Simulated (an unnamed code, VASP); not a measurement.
# Cross-check of ZnGeS2 (CuAu-ordered zincblende type (invented)) between VASP and the unnamed code

One calculation is typed for both programs; each brings its own data sets. How far apart do they land? The cell is generated by rule, not measured, and may not be a known phase. Of the first pair: The two relaxations start from unlike cells of this crystal (the structure described is the unnamed code's start), so only their ends are compared.

Method: plane waves, with VASP 6.6.1 beside it; LDA, in the unnamed code.

## 1. Set-up

The structure is tetragonal, space group P-4m2 (No. 115). The conventional cell has a = 3.740 Å, b = 3.740 Å, c = 5.289 Å, α = 90.00°, β = 90.00°, γ = 90.00°. Nearest to Zn lie 4 S at 2.29 Å. Nearest to Ge lie 4 S at 2.29 Å. Nearest to S lie 2 Zn at 2.29 Å and 2 Ge at 2.29 Å. Farther neighbours and most contacts between anions are not listed.

Coordinates:

```
Zn Ge S
1.0
     3.73955    0.00000    0.00000
     0.00000    3.73955    0.00000
     0.00000    0.00000    5.28853
Zn Ge S
1 1 2
Cartesian
  0.0000 0.0000 0.0000
  1.8698 1.8698 2.6443
  0.0000 1.8698 1.3221
  1.8698 0.0000 3.9664
```

## 2. VASP: relaxation of cell and atoms, LDA, pair 1

The relaxed volume is the usual yardstick between codes: in a stiff, nearly cubic crystal its relative difference is about their pressure difference at one cell divided by the bulk modulus.

Lines of VASP's logs that name or quote its potential files are left out.

File INCAR:

```
SYSTEM = ZnGeS2
PREC = Accurate
ENCUT = 500
EDIFF = 1E-07
NELM = 120
ISMEAR = 0
SIGMA = 0.1
LREAL = .FALSE.
ALGO = Normal
GGA = PW92
NBANDS = 25
LORBIT = 11
LWAVE = .FALSE.
LCHARG = .FALSE.
ISIF = 3
IBRION = 2
NSW = 80
EDIFFG = -0.005
LASPH = .TRUE.
GGA_COMPAT = .FALSE.
NELMIN = 4
EFERMI = MIDGAP
KPAR = 2
```

File POSCAR:

```
ZnGeS2
1.0
    3.8576616639      0.0000000000      0.0000000000
    0.0000000000      3.8576616639      0.0000000000
    0.0000000000      0.0000000000      5.9591192587
Zn Ge S
1 1 2
Direct
    0.0000000000      0.0000000000      0.0000000000
    0.5000000000      0.5000000000      0.5000000000
    0.0000000000      0.5000000000      0.2135300378
    0.5000000000      0.0000000000      0.7864699622
```

File KPOINTS:

```
Automatic mesh
0
Gamma
6 6 4
0 0 0
```

PAW data sets: Zn, Ge_d and S (LDA family, release 64).

Run with:

```bash
$ mpirun -np 2 vasp_std
```

Numbers of over 12 decimals in the logs are rounded to 6 here.

Log:

```text
[banner, memory and clock lines left out]
running    2 mpi-ranks, on    1 nodes
 distrk:  each k-point on    1 cores,    2 groups
 distr:  one band on    1 cores,    1 groups

 POSCAR found type information on POSCAR ZnGeS
 POSCAR found :  3 types and       4 ions
|                                                                             |
|               ----> ADVICE to this user running VASP <----                  |
|                                                                             |
|     You enforced a specific xc type in the INCAR file but a different       |
|     [... a line on the potential file left out ...]
|     I HOPE YOU KNOW WHAT YOU ARE DOING!                                     |
|                                                                             |

 LDA part: xc-table for (Slater(with rela. corr.)+PW92), standard interpolation
 POSCAR, INCAR and KPOINTS ok, starting setup
 FFT: planning ... GRIDC
 FFT: planning ... GRID_SOFT
 FFT: planning ... GRID
 WAVECAR not read
 entering main loop
       N       E                     dE             d eps       ncg     rms          rms(c)
DAV:   1     0.286926674761E+03    0.28693E+03   -0.18448E+04  1666   0.259E+03
DAV:   2     0.258558636555E+02   -0.26107E+03   -0.25368E+03  1548   0.555E+02
DAV:   3    -0.166634998836E+02   -0.42519E+02   -0.41596E+02  1893   0.156E+02
DAV:   4    -0.183759033033E+02   -0.17124E+01   -0.17101E+01  1713   0.342E+01
DAV:   5    -0.184137364318E+02   -0.37833E-01   -0.37823E-01  1902   0.554E+00    0.102E+01
DAV:   6    -0.175939560659E+02    0.81978E+00   -0.19867E+00  2279   0.322E+01    0.739E+00
DAV:   7    -0.175912898155E+02    0.26663E-02   -0.10837E+00  1606   0.619E+00    0.297E+00
DAV:   8    -0.175747415640E+02    0.16548E-01   -0.91432E-02  1827   0.212E+00    0.813E-01
DAV:   9    -0.175737799280E+02    0.96164E-03   -0.98055E-03  1768   0.681E-01    0.241E-01
DAV:  10    -0.175736469628E+02    0.13297E-03   -0.17390E-03  2127   0.439E-01    0.104E-01
DAV:  11    -0.175736847799E+02   -0.37817E-04   -0.41702E-04  2041   0.178E-01    0.309E-02
DAV:  12    -0.175736636037E+02    0.21176E-04   -0.10598E-04  2052   0.958E-02    0.110E-02
DAV:  13    -0.175736645016E+02   -0.89788E-06   -0.13520E-05  1821   0.287E-02    0.632E-03
DAV:  14    -0.175736646054E+02   -0.10385E-06   -0.67207E-07  1866   0.646E-03    0.160E-03
DAV:  15    -0.175736645528E+02    0.52669E-07   -0.12863E-07  1050   0.512E-03
   1 F= -.17573665E+02 E0= -.17573611E+02  d E =-.175737E+02
 curvature:   0.00 expect dE= 0.000E+00 dE for cont linesearch  0.000E+00
 trial: gam= 0.00000 g(F)=  0.841E-07 g(S)=  0.109E-03 ort = 0.000E+00 (trialstep = 0.100E+01)
 search vector abs. value=  0.109E-03
 bond charge predicted
       N       E                     dE             d eps       ncg     rms          rms(c)
DAV:   1    -0.175751185475E+02   -0.14539E-02   -0.20802E-02  1908   0.242E+00    0.262E-01
DAV:   2    -0.175739726921E+02    0.11459E-02   -0.36065E-03  1840   0.130E+00    0.111E-01
DAV:   3    -0.175737596803E+02    0.21301E-03   -0.31896E-04  2125   0.205E-01    0.453E-02
DAV:   4    -0.175737130187E+02    0.46662E-04   -0.39643E-05  2087   0.736E-02    0.203E-02
DAV:   5    -0.175737057546E+02    0.72641E-05   -0.83381E-06  2228   0.377E-02    0.416E-03
DAV:   6    -0.175737058353E+02   -0.80679E-07   -0.15106E-06  1611   0.101E-02    0.237E-03
DAV:   7    -0.175737058417E+02   -0.64238E-08   -0.16716E-07  1058   0.738E-03
   2 F= -.17573706E+02 E0= -.17573659E+02  d E =-.412889E-04
 trial-energy change:   -0.000041  1 .order   -0.000031   -0.000109    0.000047
 step:   0.7686(harm=  0.6975)  dis= 0.00003  next Energy=   -17.573711 (dE=-0.466E-04)
 bond charge predicted
       N       E                     dE             d eps       ncg     rms          rms(c)
DAV:   1    -0.175737846773E+02   -0.78842E-04   -0.11015E-03  1907   0.554E-01    0.606E-02
DAV:   2    -0.175737232776E+02    0.61400E-04   -0.19471E-04  1845   0.302E-01    0.258E-02
DAV:   3    -0.175737118994E+02    0.11378E-04   -0.17113E-05  2154   0.481E-02    0.105E-02
DAV:   4    -0.175737093886E+02    0.25108E-05   -0.21508E-06  2090   0.173E-02    0.473E-03
DAV:   5    -0.175737089900E+02    0.39861E-06   -0.40906E-07  1511   0.878E-03    0.976E-04
DAV:   6    -0.175737089991E+02   -0.91559E-08   -0.12309E-07   883   0.309E-03
   3 F= -.17573709E+02 E0= -.17573660E+02  d E =-.444464E-04
 curvature:  -0.33 expect dE=-0.398E-06 dE for cont linesearch -0.201E-06
 trial: gam= 0.00000 g(F)=  0.151E-07 g(S)=  0.119E-05 ort =-0.816E-05 (trialstep = 0.954E+00)
 search vector abs. value=  0.121E-05
 reached required accuracy - stopping structural energy minimisation
```

Parts of OUTCAR (step 2):

```text
ion  position               nearest neighbor table
   1  0.000  0.000  0.000-   3 2.31   4 2.31   3 2.31   4 2.31
   2  0.500  0.500  0.500-   3 2.58   4 2.58   4 2.58   3 2.58
   3  0.000  0.500  0.214-   1 2.31   1 2.31   2 2.58   2 2.58
   4  0.500  0.000  0.786-   1 2.31   1 2.31   2 2.58   2 2.58

  LATTYP: Found a simple tetragonal cell.
 ALAT       =     3.8576616639
 C/A-ratio  =     1.5447490677

 Subroutine GETGRP returns: Found  8 space group operations
 (whereof  8 operations were pure point group operations)

The static configuration has the point symmetry D_2d.

 Found     30 irreducible k-points:

   k-points           NKPTS =     30   k-points in BZ     NKDIM =     30   number of bands    NBANDS=     25

   dimension x,y,z NGX =    28 NGY =   28 NGZ =   48
   dimension x,y,z NGXF=    56 NGYF=   56 NGZF=   96

   ENCUT  =  500.0 eV  36.75 Ry    6.06 a.u.   7.03  7.03 10.86*2*pi/ulx,y,z

   NELECT =      38.0000    total number of electrons

 k-points in reciprocal lattice and weights: Automatic mesh
   0.00000000  0.00000000  0.00000000       0.007
   0.16666667  0.00000000  0.00000000       0.028
   0.33333333  0.00000000  0.00000000       0.028
   0.50000000  0.00000000  0.00000000       0.014
   0.16666667  0.16666667  0.00000000       0.028
   0.33333333  0.16666667  0.00000000       0.056
   0.50000000  0.16666667  0.00000000       0.028
   0.33333333  0.33333333  0.00000000       0.028
   0.50000000  0.33333333  0.00000000       0.028
[...]
0.50000000  0.33333333  0.50000000       0.028
   0.50000000  0.50000000  0.50000000       0.007

 average (electrostatic) potential at core
       1 -37.1891       2 -76.8863       3 -88.7289       4 -88.7289

 E-fermi :   3.6825

 k-point     1 :       0.0000    0.0000    0.0000
  band No.  band energies     occupation
    ...
     15      -0.0681      2.00000
     16       1.2463      2.00000
     17       1.2569      2.00000
     18       1.8268      2.00000
     19       1.8268      2.00000
     20       4.6758      0.00000
     21       5.5176      0.00000
     22       5.8954      0.00000
     23       5.8954      0.00000
     24       6.8943      0.00000
    ...

 k-point     2 :       0.1667    0.0000    0.0000
  band No.  band energies     occupation
    ...
     15      -0.0117      2.00000
     16       0.0974      2.00000
     17       0.9677      2.00000
     18       1.7676      2.00000
     19       2.6379      2.00000
     20       4.9433      0.00000
     21       5.6484      0.00000
     22       6.0352      0.00000
     23       6.5595      0.00000
     24       7.5379      0.00000
    ...

 k-point     3 :       0.3333    0.0000    0.0000
  band No.  band energies     occupation
    ...
     15      -1.4525      2.00000
     16       0.0591      2.00000
     17       0.5303      2.00000
     18       1.5429      2.00000
     19       3.2225      2.00000
     20       5.2568      0.00000
     21       6.1317      0.00000
     22       6.3618      0.00000
     23       6.8966      0.00000
     24       8.8242      0.00000
    ...

  Total       -0.0070359     -0.0070359     -0.0001738      0.0000000      0.0000000      0.0000000
  in kB       -0.1269244     -0.1269244     -0.0031359      0.0000000      0.0000000      0.0000000
  external PRESSURE =      -0.0856616 kB  Pullay stress =       0.0000000 kB

  energy-cutoff  :      500.00
  volume of cell :       88.81
      direct lattice vectors                 reciprocal lattice vectors
     3.859358022  0.000000000  0.000000000     0.259110452  0.000000000 -0.000000000
     0.000000000  3.859358022  0.000000000     0.000000000  0.259110452  0.000000000
     0.000000000  0.000000000  5.962838300     0.000000000  0.000000000  0.167705369

 POSITION                                       TOTAL-FORCE (eV/Angst)
 -----------------------------------------------------------------------------------
      0.00000      0.00000      0.00000        -0.000000      0.000000      0.000000
      1.92968      1.92968      2.98142         0.000000     -0.000000      0.000000
      0.00000      1.92968      1.27328         0.000000      0.000000      0.000395
      1.92968      0.00000      4.68956        -0.000000      0.000000     -0.000395
 -----------------------------------------------------------------------------------
    total drift:                                0.000000      0.000000      0.000000

  FREE ENERGIE OF THE ION-ELECTRON SYSTEM (eV)
  ---------------------------------------------------
  free  energy   TOTEN  =       -17.5737089991 eV

  energy  without entropy=      -17.5736115920  energy(sigma->0) =      -17.57366030

 reached required accuracy - stopping structural energy minimisation

 total charge
# of ion       s       p       d       tot
------------------------------------------
    1        0.540   0.504   9.801  10.845
    2        1.408   0.715  10.016  12.139
    3        1.341   2.366   0.000   3.707
    4        1.341   2.366   0.000   3.707
--------------------------------------------------
tot          4.630   5.951  19.817  30.399

[... 3 further parts left out ...]
```

CONTCAR:

```
ZnGeS2
   1.00000000000000
     3.8593580223790251    0.0000000000000000    0.0000000000000000
     0.0000000000000000    3.8593580223790251    0.0000000000000000
     0.0000000000000000    0.0000000000000000    5.9628382998005609
  Zn              Ge              S
     1     1     2
Direct
     0.0000000000000000    0.0000000000000000    0.0000000000000000
     0.5000000000000000    0.5000000000000000    0.5000000000000000
     0.0000000000000000    0.5000000000000000    0.2135358494068388
     0.5000000000000000    0.0000000000000000    0.7864641505931613
```

The run keeps the 8 symmetry operations of its start, so it cannot find a distortion of lower symmetry.

(Part 1 of 2 ends here.)

[Lines on the potential files, build, host, timing and source positions are cut from VASP's logs without a mark.]

[Logs are printed without paths, hosts, clocks, repeated set-up lines and the standing remarks that a program may print on its own settings, such as how far it seeks lower states.]

[Hosts, paths, dates, database ids (printed as entryN), source tags and the programs' standing remarks are cut or masked in the printed files.]

[VASP runs that did not converge can be left out without a line of their own.]
